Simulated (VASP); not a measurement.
# Whole or split: adsorption on zinc-blende ZnSe(110)

Do small molecules bind whole or split on this face, and how strongly? Model: zinc-blende ZnSe(110), 2 x 1, eight layers.

Calculated with VASP 6.6.1; PBE with D3(BJ); plane waves and PAW (Zn, Se), in the first sound run; inputs show where later runs differ.

### 1. Set-up

The cell holds 32 atoms: 16 Zn and 16 Se. Its edges and angles: a = 8.096 Å, b = 5.725 Å, c = 28.168 Å, α = 90.0°, β = 90.0°, γ = 90.0°. It derives from ZnSe. Vacuum lies along c.

### 2. Relax the state, PBE

State “clean”: the free atoms relax.

Level: PBE with D3(BJ); plane waves and PAW (Zn, Se).

File INCAR:

```
SYSTEM = ZnSe
PREC = Normal
ENCUT = 400
EDIFF = 1E-05
NELM = 120
ISMEAR = 0
SIGMA = 0.05
LREAL = Auto
ALGO = Fast
GGA = PE
IVDW = 12
NBANDS = 168
LASPH = .TRUE.
LORBIT = 11
LWAVE = .FALSE.
LCHARG = .FALSE.
NCORE = 4
IBRION = 2
NSW = 90
ISIF = 2
EDIFFG = -0.04
POTIM = 0.4
MAXMIX = 40
IDIPOL = 3
LDIPOL = .TRUE.
DIPOL = 0.5 0.5 0.5
ISYM = 0
```

File POSCAR:

```
ZnSe
1.0
    8.0959200970      0.0000000000      0.0000000000
    0.0000000000      5.7246800000      0.0000000000
    0.0000000000      0.0000000000     28.1678601690
Zn Se
16 16
Direct
    0.0000000000      0.0000000000      0.2485101800
    0.0000000000      0.0000000000      0.3922186490
    0.0000000000      0.0000000000      0.5359271170
    0.0000000000      0.0000000000      0.6796355860
    0.5000000000      0.0000000000      0.2485101800
    0.5000000000      0.0000000000      0.3922186490
    0.5000000000      0.0000000000      0.5359271170
    0.5000000000      0.0000000000      0.6796355860
    0.2500000000      0.5000000000      0.3203644140
    0.2500000000      0.5000000000      0.4640728830
    0.2500000000      0.5000000000      0.6077813510
    0.2500000000      0.5000000000      0.7514898200
    0.7500000000      0.5000000000      0.3203644140
    0.7500000000      0.5000000000      0.4640728830
    0.7500000000      0.5000000000      0.6077813510
    0.7500000000      0.5000000000      0.7514898200
    0.2500000000      0.2500000000      0.2485101800
    0.2500000000      0.2500000000      0.3922186490
    0.2500000000      0.2500000000      0.5359271170
    0.2500000000      0.2500000000      0.6796355860
    0.7500000000      0.2500000000      0.2485101800
    0.7500000000      0.2500000000      0.3922186490
    0.7500000000      0.2500000000      0.5359271170
    0.7500000000      0.2500000000      0.6796355860
    0.0000000000      0.7500000000      0.3203644140
    0.0000000000      0.7500000000      0.4640728830
    0.0000000000      0.7500000000      0.6077813510
    0.0000000000      0.7500000000      0.7514898200
    0.5000000000      0.7500000000      0.3203644140
    0.5000000000      0.7500000000      0.4640728830
    0.5000000000      0.7500000000      0.6077813510
    0.5000000000      0.7500000000      0.7514898200
```

File KPOINTS:

```
Automatic mesh
0
Monkhorst-Pack
2 2 1
0 0 0
```

The projector-augmented-wave data sets are Zn and Se (PBE family, release 64).

Launch:

```sh
$ mpirun -np 4 vasp_std
```

What it wrote:

```text
[banner, memory and clock lines left out]
running    4 mpi-ranks, on    1 nodes
[...]
LDA part: xc-table for (Slater+PW92), standard interpolation
 POSCAR, INCAR and KPOINTS ok, starting setup
[...]
entering main loop
       N       E                     dE             d eps       ncg     rms          rms(c)
DAV:   1     0.202100739671E+04    0.20210E+04   -0.10711E+05   680   0.137E+03
DAV:   2     0.198318533532E+03   -0.18227E+04   -0.17453E+04   736   0.345E+02
DAV:   3    -0.817179908222E+02   -0.28004E+03   -0.27695E+03   736   0.141E+02
DAV:   4    -0.984757447331E+02   -0.16758E+02   -0.16637E+02   768   0.306E+01
[...]
RMM:  19    -0.929276625786E+02   -0.40860E-04   -0.54759E-06   375   0.352E-03    0.439E-03
RMM:  20    -0.929276919346E+02   -0.29356E-04   -0.20133E-06   348   0.281E-03    0.398E-03
RMM:  21    -0.929277015944E+02   -0.96598E-05   -0.43758E-07   129   0.182E-03
   1 F= -.10148660E+03 E0= -.10148660E+03  d E =-.101487E+03
[... from here on, the cycles between the ionic steps are left out ...]
   2 F= -.10195460E+03 E0= -.10195460E+03  d E =-.467991E+00
   3 F= -.10265990E+03 E0= -.10265990E+03  d E =-.117329E+01
   4 F= -.10268773E+03 E0= -.10268773E+03  d E =-.120113E+01
   5 F= -.10301962E+03 E0= -.10301962E+03  d E =-.331885E+00
   6 F= -.10331228E+03 E0= -.10331228E+03  d E =-.624545E+00
   7 F= -.10327690E+03 E0= -.10327690E+03  d E =-.589166E+00
   8 F= -.10340566E+03 E0= -.10340566E+03  d E =-.717931E+00
   9 F= -.10346477E+03 E0= -.10346477E+03  d E =-.591029E-01
  10 F= -.10346568E+03 E0= -.10346568E+03  d E =-.600164E-01
  11 F= -.10349062E+03 E0= -.10349062E+03  d E =-.249378E-01
  12 F= -.10350223E+03 E0= -.10350223E+03  d E =-.365472E-01
  13 F= -.10352542E+03 E0= -.10352542E+03  d E =-.231975E-01
  14 F= -.10353782E+03 E0= -.10353782E+03  d E =-.355939E-01
  15 F= -.10355381E+03 E0= -.10355381E+03  d E =-.159926E-01
  16 F= -.10355740E+03 E0= -.10355740E+03  d E =-.195752E-01
  17 F= -.10356571E+03 E0= -.10356571E+03  d E =-.831409E-02
  18 F= -.10356794E+03 E0= -.10356794E+03  d E =-.105437E-01
  19 F= -.10357159E+03 E0= -.10357159E+03  d E =-.364719E-02
 trial-energy change:   -0.003647  1 .order   -0.003941   -0.006886   -0.000997
 step:   4.5206(harm=  4.1493)  dis= 0.01803  next Energy=  -103.571718 (dE=-0.378E-02)
 reached required accuracy - stopping structural energy minimisation
```

Run time: 6.7 min. Hardware: 4 MPI ranks of Intel Xeon 6975P-C (Granite Rapids), shared host; peak memory 1.1 GiB.

Lines that name or quote the potential files are left out of all logs, and their timing lines are given in words.

Parts of OUTCAR (step 2):

```text
 Edisp (eV)   -8.71935

 Edisp (eV)   -8.72529

  Total     -11.96539    -7.14549    -2.98942    -0.00004     0.00135    -0.00001
  in kB     -14.68474    -8.76943    -3.66882    -0.00004     0.00166    -0.00002
  external pressure =       -9.04 kB  Pullay stress =        0.00 kB

 POSITION                                       TOTAL-FORCE (eV/Angst)
 -----------------------------------------------------------------------------------
      0.00000      0.33740      7.57725        -0.000000     -0.000248      0.004851
      8.09592      5.68061     11.13534         0.000001     -0.008816     -0.011827
      8.09592      5.67915     15.12212         0.000006      0.015374     -0.025920
      0.00000      5.63816     19.19764        -0.000002      0.029457     -0.012673
      4.04796      0.33740      7.57725        -0.000008     -0.000243      0.004847
      4.04796      5.68060     11.13534         0.000004     -0.008814     -0.011824
      4.04796      5.67915     15.12212         0.000001      0.015375     -0.025916
      4.04796      5.63816     19.19764         0.000002      0.029455     -0.012673
      2.02398      2.77581      8.97024         0.000001      0.029496      0.012838
      2.02398      2.81683     13.04569        -0.000002      0.015367      0.026091
      2.02398      2.81826     17.03248         0.000003     -0.008753      0.011901
      2.02398      3.19969     20.59068         0.000008     -0.000079     -0.004594
      6.07194      2.77581      8.97024         0.000000      0.029497      0.012843
      6.07194      2.81683     13.04569         0.000004      0.015365      0.026092
[...]
-----------------------------------------------------------------------------------
    total drift:                                0.000010     -0.174929      0.000456

  FREE ENERGIE OF THE ION-ELECTRON SYSTEM (eV)
  ---------------------------------------------------
  free  energy   TOTEN  =      -103.5715872130 eV

  energy  without entropy=     -103.5715872130  energy(sigma->0) =     -103.57158721

 reached required accuracy - stopping structural energy minimisation

[... 3 further parts left out ...]
[key lines of the parts left out:]
E-fermi :  -1.6607
```

This run gave:

```
energy(sigma→0) of the program : -103.5716 eV
ionic steps                    : 19
```

### 3. Potential of the state, PBE

State “clean”: a tighter run that also writes the potential.

Level: PBE with D3(BJ); plane waves and PAW (Zn, Se).

File INCAR:

```
SYSTEM = ZnSe
PREC = Normal
ENCUT = 400
EDIFF = 1E-06
NELM = 120
ISMEAR = 0
SIGMA = 0.05
LREAL = Auto
ALGO = Fast
GGA = PE
IVDW = 12
NBANDS = 168
LASPH = .TRUE.
LORBIT = 11
LWAVE = .FALSE.
LCHARG = .TRUE.
NCORE = 4
IDIPOL = 3
LDIPOL = .TRUE.
DIPOL = 0.5 0.5 0.5
LVHAR = .TRUE.
LVACPOTAV = .TRUE.
NEDOS = 1500
```

File POSCAR:

```
ZnSe
1.0
    8.0959200970      0.0000000000      0.0000000000
    0.0000000000      5.7246800000      0.0000000000
    0.0000000000      0.0000000000     28.1678601690
Zn Se
16 16
Direct
    0.0000000589      0.0589369278      0.2690034828
    0.9999999462      0.9923009262      0.3953206307
    0.9999998727      0.9920474859      0.5368572346
    0.0000000237      0.9848856230      0.6815440674
    0.5000000696      0.0589369924      0.2690035084
    0.4999998973      0.9923008235      0.3953206080
    0.4999999470      0.9920474366      0.5368572109
    0.4999999935      0.9848857519      0.6815440572
    0.2500000193      0.4848846754      0.3184564438
    0.2499999859      0.4920494588      0.4631408401
    0.2499999100      0.4923000511      0.6046778063
    0.2499999846      0.5589283411      0.7309989520
    0.7500000368      0.4848845576      0.3184564255
    0.7499998874      0.4920494760      0.4631408375
    0.7499999459      0.4923001924      0.6046777614
    0.7500000445      0.5589288470      0.7309990878
    0.2499999388      0.2557588947      0.2451086299
    0.2500000818      0.2411899211      0.3922983940
    0.2500000424      0.2395545229      0.5343798240
    0.2500000370      0.2353313222      0.6760584214
    0.7500000252      0.2557586536      0.2451086509
    0.7499999693      0.2411899069      0.3922984141
    0.7500000234      0.2395544892      0.5343798554
    0.7500000116      0.2353307018      0.6760583733
    0.0000000587      0.7353274430      0.3239421557
    0.9999999894      0.7395542432      0.4656192088
    0.9999999304      0.7411911807      0.6077015096
    0.9999998114      0.7557588858      0.7548923576
    0.5000000487      0.7353275548      0.3239421781
    0.4999999777      0.7395543143      0.4656191911
    0.5000001063      0.7411912349      0.6077015086
    0.5000003245      0.7557591642      0.7548923730
```

KPOINTS is that of step 2.

Launch:

```sh
$ mpirun -np 4 vasp_std
```

What it wrote:

```text
[... set-up lines as in an earlier step ...]
 entering main loop
       N       E                     dE             d eps       ncg     rms          rms(c)
DAV:   1     0.204624100093E+04    0.20462E+04   -0.10710E+05   336   0.138E+03
DAV:   2     0.205454088305E+03   -0.18408E+04   -0.17621E+04   368   0.347E+02
DAV:   3    -0.826876521001E+02   -0.28814E+03   -0.28551E+03   376   0.143E+02
DAV:   4    -0.996079474862E+02   -0.16920E+02   -0.16817E+02   376   0.313E+01
[...]
RMM:  22    -0.948462989677E+02   -0.22084E-05   -0.14417E-07   158   0.772E-04    0.189E-03
RMM:  23    -0.948463005327E+02   -0.15650E-05   -0.50560E-08   110   0.621E-04    0.126E-03
RMM:  24    -0.948463011822E+02   -0.64951E-06   -0.14051E-07   212   0.823E-04
 -----------------------------------------------------------------------------
|                                                                             |
|           W    W    AA    RRRRR   N    N  II  N    N   GGGG   !!!           |
|           W    W   A  A   R    R  NN   N  II  NN   N  G    G  !!!           |
|           W    W  A    A  R    R  N N  N  II  N N  N  G       !!!           |
|           W WW W  AAAAAA  RRRRR   N  N N  II  N  N N  G  GGG   !            |
|           WW  WW  A    A  R   R   N   NN  II  N   NN  G    G                |
|           W    W  A    A  R    R  N    N  II  N    N   GGGG   !!!           |
|                                                                             |
|     Did not find any points to average over, which means that no vacuum     |
|     field-free region was found. Please increase the size of  your cell     |
|     in the dimension of the dipole correction to obtain accurate            |
|     workfunction values.                                                    |
|                                                                             |
 -----------------------------------------------------------------------------

   1 F= -.10357159E+03 E0= -.10357159E+03  d E =-.197833E-10
```

Wall time 32 s (4 MPI ranks); peak memory 0.95 GiB.

Parts of OUTCAR (step 3):

```text
  LATTYP: Found a simple orthorhombic cell.
 ALAT       =     5.7246800000
 B/A-ratio  =     1.4142135625
 C/A-ratio  =     4.9204252760

 Subroutine GETGRP returns: Found  2 space group operations
 (whereof  2 operations were pure point group operations)

The static configuration has the point symmetry C_1h.

 Found      1 irreducible k-points:

   k-points           NKPTS =      1   k-points in BZ     NKDIM =      1   number of bands    NBANDS=    168

   dimension x,y,z NGX =    40 NGY =   28 NGZ =  140
   dimension x,y,z NGXF=    80 NGYF=   56 NGZF=  280

   ENCUT  =  400.0 eV  29.40 Ry    5.42 a.u.  13.20  9.34 45.93*2*pi/ulx,y,z

   NELECT =     288.0000    total number of electrons

 dipolmoment           0.000000      0.000000      0.000044 electrons x Angstroem

 E-fermi :  -1.7012

 k-point     1 :       0.2500    0.2500    0.0000
  band No.  band energies     occupation
    ...
    140      -2.3195      2.00000
    141      -2.2900      2.00000
    142      -2.2576      2.00000
    143      -1.9376      2.00000
    144      -1.9325      2.00000
    145       1.1785      0.00000
    146       1.4075      0.00000
    147       1.4178      0.00000
    148       1.5411      0.00000
    149       1.6084      0.00000
    ...

 Edisp (eV)   -8.72529

  Total     -11.95038    -7.13036    -2.97402     0.00000     0.00131     0.00000
  in kB     -14.66632    -8.75086    -3.64992     0.00000     0.00160     0.00000
  external pressure =       -9.02 kB  Pullay stress =        0.00 kB

 POSITION                                       TOTAL-FORCE (eV/Angst)
 -----------------------------------------------------------------------------------
      0.00000      0.33740      7.57725        -0.000000     -0.000291      0.005032
      8.09592      5.68061     11.13534        -0.000000     -0.008792     -0.011731
      8.09592      5.67915     15.12212        -0.000000      0.015316     -0.025910
      0.00000      5.63816     19.19764        -0.000000      0.029385     -0.012781
      4.04796      0.33740      7.57725         0.000000     -0.000291      0.005032
      4.04796      5.68060     11.13534        -0.000000     -0.008792     -0.011731
      4.04796      5.67915     15.12212        -0.000000      0.015316     -0.025910
      4.04796      5.63816     19.19764        -0.000000      0.029385     -0.012781
      2.02398      2.77581      8.97024        -0.000000      0.029426      0.012951
      2.02398      2.81683     13.04569        -0.000000      0.015304      0.026082
      2.02398      2.81826     17.03248         0.000000     -0.008730      0.011818
      2.02398      3.19969     20.59068        -0.000000     -0.000154     -0.004797
      6.07194      2.77581      8.97024        -0.000000      0.029426      0.012951
      6.07194      2.81683     13.04569        -0.000000      0.015304      0.026082
      6.07194      2.81826     17.03248         0.000000     -0.008730      0.011818
      6.07194      3.19969     20.59068        -0.000000     -0.000154     -0.004797
      2.02398      1.46414      6.90419        -0.000000      0.000730      0.021414
      2.02398      1.38074     11.05021        -0.000000     -0.019723     -0.001114
      2.02398      1.37137     15.05234        -0.000000     -0.009811      0.008304
      2.02398      1.34720     19.04312        -0.000000     -0.007007     -0.019462
      6.07194      1.46414      6.90419         0.000000      0.000730      0.021414
      6.07194      1.38074     11.05021        -0.000000     -0.019723     -0.001114
      6.07194      1.37137     15.05234        -0.000000     -0.009811      0.008304
      6.07194      1.34719     19.04312        -0.000000     -0.007007     -0.019462
      0.00000      4.20951      9.12476        -0.000000     -0.006835      0.019240
      8.09592      4.23371     13.11550        -0.000000     -0.009795     -0.008429
      8.09592      4.24308     17.11765        -0.000000     -0.019705      0.000949
      8.09592      4.32648     21.26370        -0.000000      0.000682     -0.021565
      4.04796      4.20951      9.12476        -0.000000     -0.006835      0.019240
      4.04796      4.23371     13.11550        -0.000000     -0.009795     -0.008429
      4.04796      4.24308     17.11765        -0.000000     -0.019705      0.000949
      4.04796      4.32648     21.26370        -0.000000      0.000682     -0.021565
 -----------------------------------------------------------------------------------
    total drift:                               -0.000241     -0.174450      0.000300

  FREE ENERGIE OF THE ION-ELECTRON SYSTEM (eV)
  ---------------------------------------------------
  free  energy   TOTEN  =      -103.5715887347 eV

  energy  without entropy=     -103.5715887347  energy(sigma->0) =     -103.57158873

 vacuum level on the upper side and lower side of the slab         4.054         4.054

 total charge
# of ion       s       p       d       tot
------------------------------------------
    1        0.573   0.388   9.773  10.734
    2        0.531   0.430   9.782  10.743
    3        0.532   0.433   9.783  10.747
    4        0.530   0.427   9.781  10.738
    5        0.573   0.388   9.773  10.734
    6        0.531   0.430   9.782  10.743
    7        0.532   0.433   9.783  10.747
    8        0.530   0.427   9.781  10.738
    9        0.530   0.427   9.781  10.738
   10        0.532   0.433   9.783  10.747
   11        0.531   0.430   9.782  10.743
   12        0.573   0.388   9.773  10.734
   13        0.530   0.427   9.781  10.738
   14        0.532   0.433   9.783  10.747
   15        0.531   0.430   9.782  10.743
   16        0.573   0.388   9.773  10.734
   17        1.456   2.363   0.026   3.845
   18        1.439   2.410   0.028   3.878
   19        1.438   2.417   0.029   3.884
   20        1.439   2.413   0.029   3.881
   21        1.456   2.363   0.026   3.845
   22        1.439   2.410   0.028   3.878
   23        1.438   2.417   0.029   3.884
   24        1.439   2.413   0.029   3.881
   25        1.439   2.413   0.029   3.881
   26        1.438   2.417   0.029   3.884
   27        1.439   2.410   0.028   3.878
   28        1.456   2.363   0.026   3.845
   29        1.439   2.413   0.029   3.881
   30        1.438   2.417   0.029   3.884
   31        1.439   2.410   0.028   3.878
   32        1.456   2.363   0.026   3.845
--------------------------------------------------
tot         31.749  45.127 156.927 233.804

[... 1 part as in an earlier step ...]

[... 3 further parts left out ...]
```

Read from the output:

| Property | Result |
| --- | --- |
| energy(sigma→0) of the program | -103.5716 eV |

[end of part 1 of 3]

[Lines on the potential files, build, host, timing and source positions are cut from VASP's logs without a mark.]

[Logs are printed without paths, hosts, clocks, repeated set-up lines and the standing remarks that a program may print on its own settings, such as how far it seeks lower states.]

[Hosts, paths, dates, database ids (printed as entryN), source tags and the programs' standing remarks are cut or masked in the printed files.]

[In band tables of VASP the shares of atoms and orbitals are scaled to a sum of 1 inside the atoms' spheres.]
